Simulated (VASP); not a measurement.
Here is the system:

```yaml
crystal:
  lattice:
    - [1.53510, -2.65887, 0.00000]
    - [1.53510, 2.65887, 0.00000]
    - [0.00000, 0.00000, 3.32520]
  atoms:
    - { symbol: Al, position: [0.00000, 0.00000, 0.00000] }
    - { symbol: B, position: [0.33333, 0.66667, 0.50000] }
    - { symbol: B, position: [0.66667, 0.33333, 0.50000] }
```

All values below come from PBE GGA, VASP's PBE PAW potentials (set 64) (plane waves; VASP 6.6.1). Run with 250 eV cut-off, 10×10×8 Γ-centred mesh, first-order Methfessel-Paxton smearing of 0.10 eV, potentials Al B.

At this cut-off the stress carries a Pulay error, which pulls relaxed volumes low.

### Question
Give the stress tensor in GPa (positive for a compressed cell).

### Answer

```
-17.85    0.00    0.00
  0.00  -17.85    0.00
  0.00    0.00   -7.18
```
The pressure is its mean diagonal, -14.30 GPa.

The compound is AlB2 in the AlB2 type structure. The cell was not relaxed at this level. The run is one of a series of settings (ENCUT = 250 against the base run), some of them coarse on purpose. The electron count is odd and the run is not spin-polarised, which forces a metal.
